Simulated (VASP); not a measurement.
These are PBEsol GGA, VASP's PBE PAW potentials (set 64) (plane waves; VASP) values and carry that method's errors.

A VASP calculation is set up with these files.

File KPOINTS:
```
Automatic mesh
0
Gamma
4 6 6
0 0 0
```

INCAR:
```
SYSTEM = ZnSe
PREC = Accurate
ENCUT = 500
EDIFF = 1E-6
NELM = 100
ALGO = Normal
LREAL = .FALSE.
LASPH = .TRUE.
ISMEAR = 0
SIGMA = 0.05
GGA = PS
LMAXMIX = 4
LWAVE = .FALSE.
LCHARG = .FALSE.
IBRION = 2
ISIF = 3
NSW = 30
EDIFFG = -0.01
LATTICE_CONSTRAINTS = .FALSE. .FALSE. .TRUE.
```

File POSCAR:
```
ZnSe
1.0
  5.5098879969   0.0000000000   0.0000000000
  0.0000000000   3.9070837173   0.0000000000
  0.0000000000   0.0000000000   4.0565574779
Zn Se
2 2
direct
  0.0035545865   0.0000000000   0.0000000000
  0.5035545865   0.5000000000   0.5000000000
  0.2464454135   0.0000000000   0.5000000000
  0.7464454135   0.5000000000   0.0000000000
```

POTCAR, in this order: Zn Se (PBE.64 set). Program: vasp_std.

The resulting files:

OSZICAR:
```
       N       E                     dE             d eps       ncg     rms          rms(c)
DAV:   1     0.223880480205E+03    0.22388E+03   -0.17136E+04  2112   0.185E+03
DAV:   2     0.595283508165E+01   -0.21793E+03   -0.21252E+03  2196   0.361E+02
DAV:   3    -0.137548481058E+02   -0.19708E+02   -0.19642E+02  2520   0.110E+02
DAV:   4    -0.141261971179E+02   -0.37135E+00   -0.37110E+00  2328   0.153E+01
DAV:   5    -0.141293500025E+02   -0.31529E-02   -0.31526E-02  2510   0.136E+00    0.747E+00
DAV:   6    -0.135235313358E+02    0.60582E+00   -0.18005E+00  2628   0.403E+01    0.566E+00
DAV:   7    -0.135177367090E+02    0.57946E-02   -0.10745E+00  2214   0.660E+00    0.228E+00
DAV:   8    -0.135122026248E+02    0.55341E-02   -0.27392E-02  2770   0.267E+00    0.722E-01
DAV:   9    -0.135112704999E+02    0.93212E-03   -0.79727E-03  2602   0.175E+00    0.110E-01
DAV:  10    -0.135112811192E+02   -0.10619E-04   -0.64663E-04  2456   0.370E-01    0.659E-02
DAV:  11    -0.135113500344E+02   -0.68915E-04   -0.23932E-04  2798   0.176E-01    0.152E-02
DAV:  12    -0.135113456904E+02    0.43440E-05   -0.82659E-05  2856   0.172E-01    0.500E-03
DAV:  13    -0.135113468666E+02   -0.11762E-05   -0.87763E-06  2360   0.282E-02    0.285E-03
DAV:  14    -0.135113465691E+02    0.29751E-06   -0.95400E-07  1516   0.143E-02
   1 F= -.13511347E+02 E0= -.13511347E+02  d E =-.135113E+02
       N       E                     dE             d eps       ncg     rms          rms(c)
DAV:   1    -0.135117805577E+02   -0.43369E-03   -0.81254E-03  2424   0.125E+00    0.141E-01
DAV:   2    -0.135114765029E+02    0.30405E-03   -0.15482E-03  2442   0.813E-01    0.609E-02
DAV:   3    -0.135114147219E+02    0.61781E-04   -0.90191E-05  2376   0.944E-02    0.295E-02
DAV:   4    -0.135113976321E+02    0.17090E-04   -0.25984E-05  2304   0.481E-02    0.790E-03
DAV:   5    -0.135113973624E+02    0.26973E-06   -0.68014E-06  2226   0.396E-02
   2 F= -.13511397E+02 E0= -.13511397E+02  d E =-.507932E-04
```

File OUTCAR:
```
------------------------ aborting loop because EDIFF is reached ----------------------------------------
  FORCE on cell =-STRESS in cart. coord.  units (eV):
  Direction    XX          YY          ZZ          XY          YZ          ZX
  --------------------------------------------------------------------------------------
  Total        1.1871190      1.6810585     -0.0143582      0.0000000      0.0000000      0.0000000
  in kB       21.7607614     30.8150336     -0.2631966      0.0000000      0.0000000      0.0000000
  external PRESSURE =      17.4375328 kB  Pullay stress =       0.0000000 kB
  volume of cell :       87.40
      direct lattice vectors                 reciprocal lattice vectors
     5.509887997  0.000000000  0.000000000     0.181491892  0.000000000  0.000000000
     0.000000000  3.907083717  0.000000000     0.000000000  0.255945373  0.000000000
     0.000000000  0.000000000  4.060086321     0.000000000  0.000000000  0.246300182
  FREE ENERGIE OF THE ION-ELECTRON SYSTEM (eV)
  ---------------------------------------------------
  free  energy   TOTEN  =       -13.5113973624 eV

  energy  without entropy=      -13.5113973624  energy(sigma->0) =      -13.51139736

 reached required accuracy - stopping structural energy minimisation
```
(Selected blocks of OUTCAR.)

File CONTCAR:
```
ZnSe
   1.00000000000000
     5.5098879968999999    0.0000000000000000    0.0000000000000000
     0.0000000000000000    3.9070837172999999    0.0000000000000000
     0.0000000000000000    0.0000000000000000    4.0600863207031876
  Zn              Se
     2     2
Direct
     0.0036143291806540    0.0000000000000000    1.0000000000000000
     0.5036143291806540    0.5000000000000000    0.5000000000000000
     0.2463856708193460    0.0000000000000000    0.5000000000000000
     0.7463856708193460    0.5000000000000000    0.0000000000000000
```

The compound is ZnSe in the zinc blende structure. This cell is a film held at an in-plane strain of -2 % and -2 %. Symmetry was kept, so distortions that lower it aren't found.
